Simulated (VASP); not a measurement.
These are PBE GGA, VASP's PBE PAW potentials (set 64) (plane waves; VASP 6.6.1) values and carry that method's errors.

The input files of a VASP run:

### INCAR
```
! general
SYSTEM =Si
PREC   =Accurate
ENCUT  =500
LREAL  =F
LASPH  =T

! electronic loop
EDIFF  =1E-6
NELM   =100
ALGO   =Normal

! smearing
ISMEAR =0
SIGMA  =0.05

! functional
GGA    =PE

! ions
IBRION =2
NSW    =40
ISIF   =3
EDIFFG =-0.02
PSTRESS=300

! output
LWAVE  =F
LCHARG =F
```

### KPOINTS
```
Automatic mesh
0
Gamma
9 9 9
0 0 0
```

**POSCAR**
```
Si
1.0
  0.0000000000   2.5921210779   2.5921210779
  2.5921210779   0.0000000000   2.5921210779
  2.5921210779   2.5921210779   0.0000000000
Si
2
Cartesian
  0.0000000000   0.0000000000   0.0000000000
  1.2960605389   1.2960605389   1.2960605389
```

POTCAR, in this order: Si (PBE.64 set). Program: vasp_std.

Output

**OSZICAR**
```
       N       E                     dE             d eps       ncg     rms          rms(c)
DAV:   1     0.731538884286E+01    0.73154E+01   -0.33242E+03   560   0.758E+02
DAV:   2    -0.106054402919E+02   -0.17921E+02   -0.17355E+02   888   0.872E+01
DAV:   3    -0.107937128248E+02   -0.18827E+00   -0.18827E+00   664   0.113E+01
DAV:   4    -0.107946648452E+02   -0.95202E-03   -0.95202E-03   912   0.903E-01
DAV:   5    -0.107946651984E+02   -0.35330E-06   -0.35330E-06   728   0.166E-02    0.585E+00
DAV:   6    -0.105995598183E+02    0.19511E+00   -0.13965E-01   696   0.199E+00    0.363E+00
DAV:   7    -0.105182834274E+02    0.81276E-01   -0.23650E-01   680   0.271E+00    0.369E-01
DAV:   8    -0.105191624215E+02   -0.87899E-03   -0.56683E-03   656   0.586E-01    0.839E-02
DAV:   9    -0.105193032714E+02   -0.14085E-03   -0.13465E-04   872   0.100E-01    0.647E-02
DAV:  10    -0.105193281591E+02   -0.24888E-04   -0.30221E-05   672   0.422E-02    0.164E-02
DAV:  11    -0.105193276490E+02    0.51013E-06   -0.61130E-07   720   0.560E-03
   1 F= -.39969413E+01 E0= -.39969413E+01  d E =-.399694E+01
       N       E                     dE             d eps       ncg     rms          rms(c)
DAV:   1    -0.951226064798E+01    0.10071E+01   -0.54417E+00   632   0.144E+01    0.271E+00
DAV:   2    -0.940843193730E+01    0.10383E+00   -0.96050E-02   776   0.227E+00    0.162E+00
DAV:   3    -0.935923370669E+01    0.49198E-01   -0.99826E-02   616   0.170E+00    0.490E-01
DAV:   4    -0.935915586153E+01    0.77845E-04   -0.12042E-03   816   0.327E-01    0.390E-01
DAV:   5    -0.935886974981E+01    0.28611E-03   -0.12556E-04   696   0.107E-01    0.319E-02
DAV:   6    -0.935886597183E+01    0.37780E-05   -0.32274E-06   704   0.153E-02    0.125E-02
DAV:   7    -0.935886397931E+01    0.19925E-05   -0.68373E-07   360   0.747E-03    0.758E-04
DAV:   8    -0.935886401346E+01   -0.34149E-07   -0.14438E-08   360   0.125E-03
   2 F= -.38125731E+01 E0= -.38124398E+01  d E =0.184368E+00
       N       E                     dE             d eps       ncg     rms          rms(c)
DAV:   1    -0.103083189330E+02   -0.94945E+00   -0.22417E+00   632   0.879E+00    0.167E+00
DAV:   2    -0.102641822419E+02    0.44137E-01   -0.41580E-02   744   0.150E+00    0.108E+00
DAV:   3    -0.102419943699E+02    0.22188E-01   -0.47646E-02   608   0.115E+00    0.304E-01
DAV:   4    -0.102419891311E+02    0.52387E-05   -0.60751E-04   752   0.225E-01    0.233E-01
DAV:   5    -0.102418945760E+02    0.94555E-04   -0.80054E-05   624   0.724E-02    0.250E-02
DAV:   6    -0.102418955175E+02   -0.94148E-06   -0.11991E-06   656   0.110E-02
   3 F= -.40577708E+01 E0= -.40577553E+01  d E =-.608295E-01
       N       E                     dE             d eps       ncg     rms          rms(c)
DAV:   1    -0.102317553153E+02    0.10139E-01   -0.55760E-04   640   0.141E-01    0.271E-02
DAV:   2    -0.102317458990E+02    0.94163E-05   -0.95749E-06   744   0.226E-02    0.168E-02
DAV:   3    -0.102317423328E+02    0.35662E-05   -0.11039E-05   616   0.175E-02    0.488E-03
DAV:   4    -0.102317424287E+02   -0.95867E-07   -0.12490E-07   312   0.338E-03
   4 F= -.40578420E+01 E0= -.40578245E+01  d E =-.609006E-01
```

### OUTCAR
```
------------------------ aborting loop because EDIFF is reached ----------------------------------------
  FORCE on cell =-STRESS in cart. coord.  units (eV):
  Direction    XX          YY          ZZ          XY          YZ          ZX
  --------------------------------------------------------------------------------------
  Total        6.1671019      6.1671019      6.1671019     -0.0000000     -0.0000000      0.0000000
  in kB      299.6696456    299.6696456    299.6696456     -0.0000000     -0.0000000      0.0000000
  external PRESSURE =      -0.3303544 kB  Pullay stress =     300.0000000 kB
  volume of cell :       32.97
      direct lattice vectors                 reciprocal lattice vectors
    -0.000000000  2.545108600  2.545108600    -0.196455271  0.196455271  0.196455271
     2.545108600 -0.000000000  2.545108600     0.196455271 -0.196455271  0.196455271
     2.545108600  2.545108600 -0.000000000     0.196455271  0.196455271 -0.196455271
 POSITION                                       TOTAL-FORCE (eV/Angst)
 -----------------------------------------------------------------------------------
      2.54511      2.54511      5.09022         0.000000      0.000000      0.000000
      1.27255      1.27255      1.27255        -0.000000     -0.000000     -0.000000
 -----------------------------------------------------------------------------------
    total drift:                                0.000000     -0.000000      0.000000
  FREE ENERGIE OF THE ION-ELECTRON SYSTEM (eV)
  ---------------------------------------------------
  free  energy   TOTEN  =       -10.2317424287 eV

  energy  without entropy=      -10.2317074101  energy(sigma->0) =      -10.23172492
  enthalpy is  TOTEN    =        -4.0578419681 eV   P V=        6.1739004606

 reached required accuracy - stopping structural energy minimisation
```
(Selected blocks of OUTCAR.)

CONTCAR:
```
Si
   1.00000000000000
    -0.0000000000000000    2.5451085998045753    2.5451085998045753
     2.5451085998045753   -0.0000000000000000    2.5451085998045753
     2.5451085998045753    2.5451085998045753   -0.0000000000000000
  Si
     2
Direct
     1.0000000000000000    1.0000000000000000    0.0000000000000000
     0.2500000000000000    0.2500000000000000    0.2500000000000000
```

Energy and stress use the plane-wave basis of the starting cell.

The compound is Si in the diamond structure. This run relaxes it under an external pressure of 30 GPa. Symmetry was kept, so distortions that lower it aren't found. At this pressure the diamond structure is hypothetical: real silicon has by then turned into denser, metallic phases.
